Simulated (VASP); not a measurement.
All values below come from PBE GGA, VASP's PBE PAW potentials (set 64) (plane waves; VASP).

VASP ran on this input.

### INCAR
```
SYSTEM  =  Al2O3
PREC  =  Accurate; ENCUT  =  480; LREAL  =  F
LASPH  =  T
EDIFF  =  1E-6; NELM  =  100; ALGO  =  Normal
ISMEAR  =  0; SIGMA  =  0.05
GGA  =  PE
IBRION  =  2; NSW  =  60; ISIF  =  3
EDIFFG  =  -0.02
LWAVE  =  F; LCHARG  =  F
```

**KPOINTS**
```
Automatic mesh
0
Gamma
5 5 5
0 0 0
```

File POSCAR:
```
Al2O3
1.0
  2.4025150000   1.3870930000   4.3720830000
 -2.4025150000   1.3870930000   4.3720830000
  0.0000000000  -2.7741850000   4.3720830000
Al O
4 6
Cart
  0.0000000000   0.0000001479   1.9398932271
 -0.0000000000   0.0000008521  11.1763557729
  0.0000000000   0.0000003521   4.6182312729
 -0.0000000000   0.0000006479   8.4980177271
  0.9315031158   1.3870932500   7.6511452500
 -0.9315031158  -1.3870922500   5.4651037500
 -1.6670090579   0.1131596031   7.6511452500
  1.6670090579  -0.1131586031   5.4651037500
  0.7355059421  -1.5002511031   7.6511452500
 -0.7355059421   1.5002521031   5.4651037500
```

POTCAR, in this order: Al O (PBE.64 set). Program: vasp_std.

Task: What will the output report for the number of irreducible k-points (NKPTS), largest plane-wave count, number of space-group operations, FFT grid (NGX, NGY, NGZ)?

Result: 
```yaml
number of irreducible k-points (NKPTS): 19
largest_plane_wave_count: 2104
number_of_space_group_operations: 12
FFT grid (NGX, NGY, NGZ): 40 × 40 × 40
```

The structure comes from a computed database's Al2O3 entry (R-3c); how it stands against other phases isn't given here. This run relaxes the ions and the cell at this level, starting from the database structure. The forces already met EDIFFG there, so it stopped after one ionic step.
